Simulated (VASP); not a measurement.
# SnAs (P1) in VASP: single point with r2SCAN

Aim: the single point of SnAs with r2SCAN.

Program: VASP 6.6.1. These are calculated values, not measurements. Logs are shortened: lines on timing, memory, paths and dates and some standing lists are left out, and cuts for length are marked.

### Step 1. The cell of the first run

The typed cell holds 4 atoms: a = 7.040 Å, b = 4.078 Å, c = 4.053 Å, α = 59.96°, β = 73.29°, γ = 90.51°.

### Step 2. Single point, r2SCAN

Input file POSCAR:

```
SnAs
1.0
   -2.8899050000      5.7542890000      2.8454970000
    2.8911970000     -0.0147700000      2.8763290000
    2.8685570000      2.8625360000      0.0078700000
Sn As
2 2
Direct
    0.0137820000      0.0102050000      0.9971350000
    0.4994370000      0.4956940000      0.0035100000
    0.2486980000      0.7427630000      0.4950670000
    0.7609150000      0.2515000000      0.4905320000
```

Input file INCAR.step1:

```
  PREC = Accurate
  ENCUT = 550
  ISMEAR = -1
  SIGMA = 0.0193
  LREAL = F
  LASPH = T
  NELM = 120
  NBANDS = 27
  GGA = PE
  ALGO = Normal
  EDIFF = 1E-5
  LWAVE = T
  LCHARG = F
  GGA_COMPAT = F
```

Input file INCAR.step2:

```
  PREC = Accurate
  ENCUT = 550
  EDIFF = 1E-6
  ISMEAR = -1
  SIGMA = 0.0193
  LREAL = F
  LASPH = T
  NELM = 120
  ALGO = Normal
  ISIF = 2
  LWAVE = F
  LCHARG = F
  METAGGA = R2SCAN
  LMIXTAU = T
  NBANDS = 27
  ISTART = 1
  GGA_COMPAT = F
```

Input file KPOINTS:

```
Automatic mesh
0
Gamma
  3 5 5
```

Potentials or basis: VASP PAW PBE potentials, release 64 (Sn_d, As).

Launch:

```
$ cat potpaw_PBE.64/Sn_d/POTCAR potpaw_PBE.64/As/POTCAR > POTCAR
$ cp INCAR.step1 INCAR
$ mpirun -np 1 vasp_std > vasp.out
$ cp INCAR.step2 INCAR
$ mpirun -np 1 vasp_std > vasp.out
```

OUTCAR:

```text
PREC = Accurate
   ENCUT = 550
   EDIFF = 1E-6
   ISMEAR = -1
   LREAL = F
   LASPH = T
   NELM = 120
   ISIF = 2
   METAGGA = R2SCAN
   ISTART = 1

 ion  position               nearest neighbor table
   1  0.014  0.010  0.997-   3 2.77   3 2.78   4 2.84   3 2.90   4 2.90   4 2.91
   2  0.499  0.496  0.004-   3 2.85   3 2.88   3 2.90   4 2.90   4 2.91   4 2.93
   3  0.249  0.743  0.495-   1 2.77   1 2.78   2 2.85   2 2.88   1 2.90   2 2.90
   4  0.761  0.252  0.491-   1 2.84   1 2.90   2 2.90   1 2.91   2 2.91   2 2.93

  LATTYP: Found a triclinic cell.
 ALAT       =     4.0525046021
 B/A-ratio  =     3.3089378643
 C/A-ratio  =     1.0063645677
 COS(alpha) =     0.0015791114
 COS(beta)  =     0.5006208920
 COS(gamma) =     0.7533571543

  Lattice vectors:

 A1 = (  -2.8685570000,  -2.8625360000,  -0.0078700000)
 A2 = (  -8.5817390000,  -5.7253950000,   8.5666750000)
 A3 = (  -2.8911970000,   0.0147700000,  -2.8763290000)

Analysis of symmetry for initial positions (statically):
=====================================================================
 Subroutine PRICEL returns:
 Original cell was already a primitive cell.

 Routine SETGRP: Setting up the symmetry group for a
 triclinic supercell.

 Subroutine GETGRP returns: Found  1 space group operations
 (whereof  1 operations were pure point group operations)
 out of a pool of  2 trial point group operations.

The static configuration has the point symmetry C_1 .

Analysis of symmetry for dynamics (positions and initial velocities):
=====================================================================
 Subroutine PRICEL returns:
 Original cell was already a primitive cell.

 Routine SETGRP: Setting up the symmetry group for a
 triclinic supercell.

 Subroutine GETGRP returns: Found  1 space group operations
 (whereof  1 operations were pure point group operations)
 out of a pool of  2 trial point group operations.

The dynamic configuration has the point symmetry C_1 .

 Subroutine INISYM returns: Found  1 space group operations
 (whereof  1 operations are pure point group operations),
 and found     1 'primitive' translations

----------------------------------------------------------------------------------------

                                     Primitive cell

  volume of cell :      94.8122

  direct lattice vectors                    reciprocal lattice vectors
    -2.889905000  5.754289000  2.845497000    -0.086842331  0.086783777  0.087736863
     2.891197000 -0.014770000  2.876329000     0.085432594 -0.086330818  0.261347862
     2.868557000  2.862536000  0.007870000     0.175011845  0.174441809 -0.175020735

  length of vectors
     7.039903833  4.078297042  4.052504602     0.150899872  0.288191678  0.302805794

  position of ions in fractional coordinates (direct lattice)
     0.013782000  0.010205000  0.997135000
     0.499437000  0.495694000  0.003510000
     0.248698000  0.742763000  0.495067000
     0.760915000  0.251500000  0.490532000

  ion indices of the primitive-cell ions
   primitive index   ion index
                 1           1
                 2           2
                 3           3
                 4           4

----------------------------------------------------------------------------------------

 KPOINTS: Automatic mesh

Automatic generation of k-mesh.
 Grid dimensions read from file:
 generate k-points for:    3    5    5

 Generating k-lattice:

  Cartesian coordinates                     Fractional coordinates (reciprocal lattice)
    -0.028947444  0.028927926  0.029245621     0.333333333 -0.000000000 -0.000000000
     0.017086519 -0.017266164  0.052269572     0.000000000  0.200000000  0.000000000
     0.035002369  0.034888362 -0.035004147     0.000000000 -0.000000000  0.200000000

  Length of vectors
     0.050299957  0.057638336  0.060561159

  Shift w.r.t. Gamma in fractional coordinates (k-lattice)
     0.000000000  0.000000000  0.000000000

 Subroutine IBZKPT returns following result:
 ===========================================

 Found     38 irreducible k-points:

 Following reciprocal coordinates:
            Coordinates               Weight
  0.000000  0.000000  0.000000      1.000000
  0.333333 -0.000000  0.000000      2.000000
 -0.000000  0.200000 -0.000000      2.000000
  0.333333  0.200000 -0.000000      2.000000
 -0.333333  0.200000 -0.000000      2.000000
  0.000000  0.400000 -0.000000      2.000000
[... 16 lines left out ...]
 -0.333333 -0.200000  0.200000      2.000000
 -0.000000  0.000000  0.400000      2.000000
 [... further k-points ...]
   k-points           NKPTS =     38   k-points in BZ     NKDIM =     38   number of bands    NBANDS=     27
   number of dos      NEDOS =    301   number of ions     NIONS =      4
   total plane-waves  NPLWV =  55296
   dimension x,y,z NGX =    54 NGY =   32 NGZ =   32
   dimension x,y,z NGXF=   108 NGYF=   64 NGZF=   64
   ions per type =               2   2
   NGX,Y,Z   is equivalent  to a cutoff of  12.75, 13.04, 13.13 a.u.
   NGXF,Y,Z  is equivalent  to a cutoff of  25.50, 26.09, 26.25 a.u.
 SYSTEM =  unknown system
   PREC   = accura    normal or accurate (medium, high low for compatibility)
   ISTART =      1    job   : 0-new  1-cont  2-samecut
   ICHARG =      0    charge: 1-file 2-atom 10-const
   ISPIN  =      1    spin polarized calculation?
   LNONCOLLINEAR =      F non collinear calculations
   LSORBIT =      F    spin-orbit coupling
   LASPH  =      T    aspherical Exc in radial PAW
   ENCUT  =  550.0 eV  40.42 Ry    6.36 a.u.  13.46  7.80  7.75*2*pi/ulx,y,z
   NELM   =    120;   NELMIN=  2; NELMDL=  0     # of ELM steps
   EDIFF  = 0.1E-05   stopping-criterion for ELM
   LREAL  =      F    real-space projection
   EDIFFG = 0.1E-04   stopping-criterion for IOM
   NSW    =      0    number of steps for IOM
   IBRION =     -1    ionic relax: 0-MD 1-quasi-New 2-CG
   NFREE  =      0    steps in history (QN), initial steepest desc. (CG)
   ISIF   =      2    stress and relaxation
   ISYM   =      2    0-nonsym 1-usesym 2-fastsym
   POTIM  = 0.5000    time-step for ionic-motion
   TEBEG  =    0.0;   TEEND  =   0.0 temperature during run
   PSTRESS=    0.0 pullay stress
   NELECT =      38.0000    total number of electrons
   NUPDOWN=      -1.0000    fix difference up-down
   EMIN   =  10.00;   EMAX   =-10.00  energy-range for DOS
   EFERMI =   0.00;   METHOD = LEGACY
   ISMEAR =    -1;   SIGMA  =   0.02  broadening in eV -4-tet -1-fermi 0-gaus
   EFERMI_NEDOS =   21; number of points for ismear=-14 and -15
   IALGO  =     38    algorithm
   IMIX   =      4    mixing-type and parameters
     AMIX     =   0.40;   BMIX     =  1.00
     AMIX_MAG =   1.60;   BMIX_MAG =  1.00
  volume/ion in A,a.u.               =      23.70       159.96
  Fermi-wavevector in a.u.,A,eV,Ry     =   1.207020  2.280938 19.822307  1.456898
  Thomas-Fermi vector in A             =   2.342671
   LORBIT       =      0    0 simple, 1 ext, 2 COOP (PROOUT), +10 PAW based schemes
   METAGGA = R2SCAN    functional components
   LHFCALC =     F    Hartree Fock is set to
   AEXX    =    0.0000 exact exchange contribution
   IVDW    =     0    specifies the selected vdW correction
   LEPSILON=     F    determine dielectric tensor
   LRPA    =     F    only Hartree local field effects (RPA)
 non-spin polarized calculation
  energy-cutoff  :      550.00
  volume of cell :       94.81
 maximum number of plane-waves:      2791
 NGX is ok and might be reduce to    54
   NGX = 27   NGY = 15   NGZ = 15

 number of electron      38.0000001 magnetization

 Free energy of the ion-electron system (eV)
  ---------------------------------------------------
  ext. energy  EPLUGINS =         0.00000000
  ---------------------------------------------------
  free energy    TOTEN  =       -79.05741446 eV

  energy without entropy =      -79.05710450  energy(sigma->0) =      -79.05725948

 E-fermi :   6.7449     XC(G=0): -10.9134

 val. band max:        6.6778282558   @ k =   0.3333  -0.4000   0.2000
 cond. band min:       6.8107718791   @ k =  -0.3333   0.0000   0.4000
 fundamental gap:      0.1329436233
 Fermi energy:         6.7449355577

 k-point     1 :       0.0000    0.0000    0.0000
  band No.  band energies     occupation
      1     -15.5006      2.00000
      2     -15.4961      2.00000
      3     -15.4731      2.00000
      4     -15.4694      2.00000
      5     -15.4665      2.00000
      6     -15.4557      2.00000
[... 19 lines left out ...]
     26      12.6552      0.00000
     27      13.1768      0.00000

 k-point     2 :       0.3333   -0.0000    0.0000
  band No.  band energies     occupation
      1     -15.4992      2.00000
      2     -15.4947      2.00000
      3     -15.4730      2.00000
      4     -15.4662      2.00000
      5     -15.4646      2.00000
      6     -15.4572      2.00000
[... 19 lines left out ...]
     26      11.2659      0.00000
     27      13.3916      0.00000

 k-point     3 :      -0.0000    0.2000   -0.0000
  band No.  band energies     occupation
      1     -15.5093      2.00000
      2     -15.4936      2.00000
      3     -15.4736      2.00000
      4     -15.4689      2.00000
      5     -15.4650      2.00000
      6     -15.4572      2.00000
[... 19 lines left out ...]
     26      12.6586      0.00000
     27      13.0726      0.00000

 k-point     4 :       0.3333    0.2000   -0.0000
  band No.  band energies     occupation
      1     -15.5087      2.00000
      2     -15.4944      2.00000
      3     -15.4761      2.00000
      4     -15.4670      2.00000
      5     -15.4604      2.00000
      6     -15.4586      2.00000
[... 19 lines left out ...]
     26      12.6441      0.00000
     27      12.9868      0.00000
[... 516 lines left out ...]
      4     -15.4658      2.00000
      5     -15.4631      2.00000
      6     -15.4578      2.00000
[... 19 lines left out ...]
     26      13.9000      0.00000
     27      13.9370      0.00000

 k-point    23 :      -0.3333   -0.2000    0.2000
  band No.  band energies     occupation
      1     -15.5218      2.00000
      2     -15.5011      2.00000
      3     -15.4760      2.00000
      4     -15.4644      2.00000
      5     -15.4625      2.00000
      6     -15.4596      2.00000
[... 19 lines left out ...]
     26      12.7097      0.00000
     27      13.3031      0.00000

 k-point    24 :      -0.0000    0.0000    0.4000
  band No.  band energies     occupation
      1     -15.5333      2.00000
      2     -15.4967      2.00000
      3     -15.4829      2.00000
      4     -15.4709      2.00000
      5     -15.4574      2.00000
      6     -15.4544      2.00000
[... 19 lines left out ...]
     26      14.2344      0.00000
     27      15.7663      0.00000

 [... further k-points ...]
[... 5 lines left out ...]
  --------------------------------------------------------------------------------------
  -------------------------------------------------------------------------------------
  Total       -0.4996252      0.7622064      0.0844970      0.7252204     -0.4569269      0.1233582
  in kB       -8.4428817     12.8800930      1.4278663     12.2550875     -7.7213482      2.0845608
  external PRESSURE =       1.9550258 kB  Pullay stress =       0.0000000 kB

 VOLUME and BASIS-vectors are now :
 -----------------------------------------------------------------------------
  energy-cutoff  :      550.00
  volume of cell :       94.81
      direct lattice vectors                 reciprocal lattice vectors
    -2.889905000  5.754289000  2.845497000    -0.086842331  0.086783777  0.087736863
     2.891197000 -0.014770000  2.876329000     0.085432594 -0.086330818  0.261347862
     2.868557000  2.862536000  0.007870000     0.175011845  0.174441809 -0.175020735

 POSITION                                       TOTAL-FORCE (eV/Angst)
 -----------------------------------------------------------------------------------
      2.85001      2.93349      0.07642         0.187380     -0.393874     -0.457566
     -0.00011      2.87663      2.84695        -0.238958      0.297953      0.332466
      2.84889      2.83726      2.84800        -0.054614      0.280016      0.273183
     -0.06472      5.77898      2.89244         0.106192     -0.184095     -0.148083
 -----------------------------------------------------------------------------------
    total drift:                                0.000465     -0.000256     -0.000077

  FREE ENERGIE OF THE ION-ELECTRON SYSTEM (eV)
  ---------------------------------------------------
  free  energy   TOTEN  =       -79.0574144552 eV

  energy  without entropy=      -79.0571044975  energy(sigma->0) =      -79.05725948
```

Run time: 7.2 min. Hardware: 1 thread of Intel Xeon 8481C, shared host; peak memory 0.29 GiB.

What came out:

| Quantity | Value |
| --- | --- |
| Free energy | -79.0574 eV |
| Pressure | 0.2 GPa |
| Largest force | 0.632 eV/Å |
| Band gap on the k mesh | zero (bands 19 and 20 overlap by 1.98 eV) |

Forces on the atoms (eV/Å):
```
Sn   0.187 -0.394 -0.458
Sn  -0.239  0.298  0.332
As  -0.055  0.280  0.273
As   0.106 -0.184 -0.148
```

Stress tensor (GPa, compression positive):
```
-0.84  1.23  0.21
 1.23  1.29 -0.77
 0.21 -0.77  0.14
```

Caveat: the k points lie up to 0.36 Å⁻¹ apart, too coarse for converged energies and pressures of a metal; the PAW data sets were made with another functional, which shifts forces and pressure a little; spin-orbit coupling is left out, which moves the levels of the heavy elements.

The gap in the log of VASP goes by the Fermi energy; the results here count the filled bands.